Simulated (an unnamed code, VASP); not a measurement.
# Ge2As4W (WGe2As4 monolayer) in two plane-wave programs, part 2 of 2

Wanted: the spread between two codes on one cell, functional and k mesh. The structure shown is the start of the unnamed-code relaxation below; VASP solves that cell, so the two are compared at the walk's first step.

VASP 6.6.1 and the unnamed code.

So far: Set-up; the unnamed code: relaxation, PBEsol with D3(BJ).

### 3. VASP: single point, PBEsol with D3(BJ), start cell

Level of this step: PBEsol with D3(BJ); plane waves and PAW (As, Ge_d, W) (VASP).

The same cell, functional, mesh and smearing now go to VASP, with its own data sets.

Lines of VASP's logs that name or quote its potential files are left out.

The input, INCAR:

```
SYSTEM = Ge2As4W
PREC = Accurate
ENCUT = 520
EDIFF = 1E-06
NELM = 120
ISMEAR = -1
SIGMA = 0.05
LREAL = .FALSE.
ALGO = Normal
GGA = PS
IVDW = 12
NBANDS = 34
LASPH = .TRUE.
LORBIT = 11
LWAVE = .FALSE.
LCHARG = .FALSE.
ISIF = 2
LDIPOL = .TRUE.
IDIPOL = 3
DIPOL = 0.5 0.5 0.5
LVHAR = .TRUE.
GGA_COMPAT = .FALSE.
EFERMI = MIDGAP
NELMDL = -8
KPAR = 2
```

The input, POSCAR:

```
Ge2As4W
1.0
    3.7300000000      0.0000000000      0.0000000000
   -1.8650000000      3.2302750000      0.0000000000
    0.0000000000      0.0000000000     49.7784720000
As Ge W
4 2 1
Direct
    0.0000000000      0.0000000000      0.4057979120
    0.3333333333      0.6666666667      0.4697411966
    0.3333333333      0.6666666667      0.5302588034
    0.0000000000      0.0000000000      0.5942020880
    0.3333333333      0.6666666667      0.4231347037
    0.3333333333      0.6666666667      0.5768652963
    0.0000000000      0.0000000000      0.5000000000
```

The input, KPOINTS:

```
Automatic mesh
0
Gamma
12 12 1
0 0 0
```

The projector-augmented-wave data sets are As, Ge_d and W (PBE family, release 64).

Run with:

```
> mpirun -np 2 vasp_std
```

Numbers of over 12 decimals in the logs are rounded to 6 here.

The log of the run:

```text
[banner, memory and clock lines left out]
running    2 mpi-ranks, on    1 nodes
 distrk:  each k-point on    1 cores,    2 groups
 distr:  one band on    1 cores,    1 groups

 POSCAR found type information on POSCAR AsGeW
 POSCAR found :  3 types and       7 ions
|                                                                             |
|               ----> ADVICE to this user running VASP <----                  |
|                                                                             |
|     You enforced a specific xc type in the INCAR file but a different       |
|     [... a line on the potential file left out ...]
|     I HOPE YOU KNOW WHAT YOU ARE DOING!                                     |
|                                                                             |

 LDA part: xc-table for (Slater+PW92), standard interpolation
 POSCAR, INCAR and KPOINTS ok, starting setup
 FFT: planning ... GRIDC
 FFT: planning ... GRID_SOFT
 FFT: planning ... GRID
 WAVECAR not read
 entering main loop
       N       E                     dE             d eps       ncg     rms          rms(c)
DAV:   1     0.411739456143E+03    0.41174E+03   -0.22496E+04  1468   0.149E+03
DAV:   2     0.139467738848E+02   -0.39779E+03   -0.38958E+03  1802   0.293E+02
DAV:   3    -0.421717033395E+02   -0.56118E+02   -0.55697E+02  1886   0.135E+02
DAV:   4    -0.443553595501E+02   -0.21837E+01   -0.21674E+01  1670   0.339E+01
DAV:   5    -0.444383995947E+02   -0.83040E-01   -0.82920E-01  2024   0.559E+00
DAV:   6    -0.444393561321E+02   -0.95654E-03   -0.95625E-03  1960   0.572E-01
DAV:   7    -0.444393879631E+02   -0.31831E-04   -0.31828E-04  2040   0.940E-02
DAV:   8    -0.444393888002E+02   -0.83703E-06   -0.83698E-06  1880   0.146E-02    0.176E+01
DAV:   9    -0.431564835959E+02    0.12829E+01   -0.72257E+00  1660   0.926E+00    0.602E+00
DAV:  10    -0.429519903404E+02    0.20449E+00   -0.39818E+00  1804   0.821E+00    0.515E+00
DAV:  11    -0.427194058433E+02    0.23258E+00   -0.13584E+00  1722   0.445E+00    0.576E-01
DAV:  12    -0.427179210191E+02    0.14848E-02   -0.10881E-01  1574   0.156E+00    0.293E-01
DAV:  13    -0.427182233873E+02   -0.30237E-03   -0.11611E-02  2000   0.453E-01    0.184E-01
DAV:  14    -0.427186812965E+02   -0.45791E-03   -0.31933E-03  1526   0.239E-01    0.629E-02
[...]
DAV:  19    -0.427187181150E+02   -0.25812E-04   -0.41183E-06  1342   0.880E-03    0.398E-03
DAV:  20    -0.427187492723E+02   -0.31157E-04   -0.25878E-06  1042   0.513E-03    0.273E-03
DAV:  21    -0.427187701278E+02   -0.20855E-04   -0.12265E-06  1068   0.317E-03    0.947E-04
DAV:  22    -0.427187835351E+02   -0.13407E-04   -0.50201E-07   972   0.228E-03    0.518E-04
DAV:  23    -0.427187902156E+02   -0.66806E-05   -0.19124E-07   886   0.153E-03    0.985E-04
DAV:  24    -0.427187931916E+02   -0.29760E-05   -0.35873E-08   818   0.973E-04    0.369E-04
DAV:  25    -0.427187953528E+02   -0.21612E-05   -0.43078E-08   860   0.674E-04    0.105E-04
DAV:  26    -0.427187963129E+02   -0.96019E-06   -0.16388E-08   790   0.552E-04
   1 F= -.44861458E+02 E0= -.44861138E+02  d E =-.641003E-03
```

Hardware: 2 MPI ranks of Intel Xeon Platinum 8488C (Sapphire Rapids), shared host.

From OUTCAR (step 3):

```text
ion  position               nearest neighbor table
   1  0.000  0.000  0.406-   5 2.32   5 2.32   5 2.32
   2  0.333  0.667  0.470-   5 2.32   7 2.63   7 2.63   7 2.63
   3  0.333  0.667  0.530-   6 2.32   7 2.63   7 2.63   7 2.63
   4  0.000  0.000  0.594-   6 2.32   6 2.32   6 2.32
   5  0.333  0.667  0.423-   2 2.32   1 2.32   1 2.32   1 2.32
   6  0.333  0.667  0.577-   3 2.32   4 2.32   4 2.32   4 2.32
   7  0.000  0.000  0.500-   2 2.63   3 2.63   2 2.63   3 2.63   2 2.63   3 2.63

  LATTYP: Found a hexagonal cell.
 ALAT       =     3.7300000000
 C/A-ratio  =    13.3454348525

 Subroutine GETGRP returns: Found 12 space group operations
 (whereof 12 operations were pure point group operations)

The static configuration has the point symmetry D_3h.

 Found     19 irreducible k-points:

   k-points           NKPTS =     19   k-points in BZ     NKDIM =     19   number of bands    NBANDS=     34

   dimension x,y,z NGX =    28 NGY =   28 NGZ =  378
   dimension x,y,z NGXF=    56 NGYF=   56 NGZF=  756

   ENCUT  =  520.0 eV  38.22 Ry    6.18 a.u.   6.94  6.94 92.55*2*pi/ulx,y,z

   NELECT =      54.0000    total number of electrons

 k-points in reciprocal lattice and weights: Automatic mesh
   0.00000000  0.00000000  0.00000000       0.007
   0.08333333  0.00000000  0.00000000       0.042
   0.16666667  0.00000000  0.00000000       0.042
   0.25000000  0.00000000  0.00000000       0.042
   0.33333333  0.00000000  0.00000000       0.042
   0.41666667  0.00000000  0.00000000       0.042
   0.50000000  0.00000000  0.00000000       0.021
   0.08333333  0.08333333  0.00000000       0.042
   0.16666667  0.08333333  0.00000000       0.083
[...]
0.33333333  0.25000000  0.00000000       0.083
   0.33333333  0.33333333  0.00000000       0.014

 dipolmoment           0.000000      0.000000     -0.000000 electrons x Angstroem

 average (electrostatic) potential at core
       1 -57.0926       2 -56.4386       3 -56.4386       4 -57.0926       5 -82.0886
       6 -82.0886       7 -47.8183

 E-fermi :  -2.1583

 k-point     1 :       0.0000    0.0000    0.0000
  band No.  band energies     occupation
    ...
     23      -4.2006      2.00000
     24      -3.3761      2.00000
     25      -3.3761      2.00000
     26      -3.0200      2.00000
     27      -2.6071      1.99975
     28      -1.9843      0.05976
     29      -1.6797      0.00014
     30      -0.1581      0.00000
     31      -0.1581      0.00000
     32      -0.0009      0.00000
    ...

 k-point     2 :       0.0833    0.0000    0.0000
  band No.  band energies     occupation
    ...
     23      -4.3282      2.00000
     24      -3.5710      2.00000
     25      -3.4866      2.00000
     26      -2.9377      2.00000
     27      -2.3954      1.98273
     28      -1.3421      0.00000
     29      -1.2831      0.00000
     30      -0.2400      0.00000
     31      -0.0602      0.00000
     32       0.0634      0.00000
    ...

 k-point     3 :       0.1667    0.0000    0.0000
  band No.  band energies     occupation
    ...
     23      -4.3583      2.00000
     24      -3.9000      2.00000
     25      -3.7560      2.00000
     26      -3.1158      2.00000
     27      -2.6032      1.99973
     28      -1.1427      0.00000
     29      -1.1319      0.00000
     30       0.1175      0.00000
     31       0.1707      0.00000
     32       0.1761      0.00000
    ...

 Edisp (eV)   -2.14266

  Total      -3.21020    -3.21020     5.71367     0.00000    -0.00000     0.00000
  in kB      -8.57537    -8.57537    15.26285     0.00000    -0.00000     0.00000
  external pressure =       -0.63 kB  Pullay stress =        0.00 kB

  energy-cutoff  :      520.00
  volume of cell :      599.78
      direct lattice vectors                 reciprocal lattice vectors
     3.730000000  0.000000000  0.000000000     0.268096515  0.154785583  0.000000000
    -1.865000000  3.230275000  0.000000000     0.000000000  0.309571167  0.000000000
     0.000000000  0.000000000 49.778472000     0.000000000  0.000000000  0.020089006

 POSITION                                       TOTAL-FORCE (eV/Angst)
 -----------------------------------------------------------------------------------
      0.00000      0.00000     20.20000         0.000000      0.000000     -2.551355
     -0.00000      2.15352     23.38300         0.000000      0.000000      2.456788
     -0.00000      2.15352     26.39547         0.000000      0.000000     -2.456788
      0.00000      0.00000     29.57847         0.000000     -0.000000      2.551355
     -0.00000      2.15352     21.06300        -0.000000     -0.000000      1.410508
     -0.00000      2.15352     28.71547        -0.000000     -0.000000     -1.410508
      0.00000      0.00000     24.88924        -0.000000      0.000000     -0.000000
 -----------------------------------------------------------------------------------
    total drift:                               -0.000003     -0.000010     -0.000000

  FREE ENERGIE OF THE ION-ELECTRON SYSTEM (eV)
  ---------------------------------------------------
  free  energy   TOTEN  =       -44.8614582247 eV

  energy  without entropy=      -44.8608172212  energy(sigma->0) =      -44.86113772

 vacuum level on the upper side and lower side of the slab         2.444         2.444

 total charge
# of ion       s       p       d       tot
------------------------------------------
    1        1.250   1.584   0.047   2.881
    2        1.208   1.556   0.061   2.826
    3        1.208   1.556   0.061   2.826
    4        1.250   1.584   0.047   2.881
    5        1.123   1.336  10.096  12.555
    6        1.123   1.336  10.096  12.555
    7        0.499   0.473   4.035   5.007
--------------------------------------------------
tot          7.661   9.425  24.443  41.529

[... 3 further parts left out ...]
```

### 4. Comparison

Known differences besides the potentials themselves: the unnamed code cuts the interaction across the vacuum, VASP repeats the sheet with a dipole correction (LDIPOL); the data sets hold 102 valence electrons in the unnamed code (on its default PAW (the set named soft_2) files) and 54 in VASP; the cutoff is 420 eV in the unnamed code and 520 eV in VASP; the unnamed code makes its cores anew for this functional, VASP keeps those of its PBE data sets. Total energies have different zeros and are not compared.

Forces (eV/Å; atoms numbered as in POSCAR):

| atom | unnamed code x, y, z | VASP x, y, z |
| --- | --- | --- |
| As1 | 0.000, 0.000, -2.504 | 0.000, 0.000, -2.551 |
| As2 | 0.000, 0.000, 2.382 | 0.000, 0.000, 2.457 |
| As3 | 0.000, 0.000, -2.382 | 0.000, 0.000, -2.457 |
| As4 | 0.000, 0.000, 2.504 | 0.000, 0.000, 2.551 |
| Ge5 | 0.000, 0.000, 1.398 | 0.000, 0.000, 1.411 |
| Ge6 | 0.000, 0.000, -1.398 | 0.000, 0.000, -1.411 |
| W7 | 0.000, 0.000, 0.000 | 0.000, 0.000, 0.000 |

The forces differ by 28 meV/Å r.m.s., which is 2.3 % of the r.m.s. force of 1.177 eV/Å (both taken over all components). Where the cell holds vacuum, a pressure given here is an average over it and none of the material.

### 5. Summary of results

| Item | Value |
| --- | --- |
| r.m.s. force difference (single point, PBEsol with D3(BJ), start cell) | 2.3 % of the r.m.s. force |

The r.m.s. force difference is 2.3 % of the r.m.s. force (single point, PBEsol with D3(BJ), start cell), within the 3 % picked in this series as the mark of a large difference. The data sets hold unlike numbers of valence electrons (102 in the unnamed code and 54 in VASP), so part of the differences may come from the potentials. How closely two codes agree says nothing of how well the functional describes the real material.

[Lines on the potential files, build, host, timing and source positions are cut from VASP's logs without a mark.]

[Logs are printed without paths, hosts, clocks, repeated set-up lines and the standing remarks that a program may print on its own settings, such as how far it seeks lower states.]

[Hosts, paths, dates, database ids (printed as entryN), source tags and the programs' standing remarks are cut or masked in the printed files.]

[VASP runs that did not converge can be left out without a line of their own.]
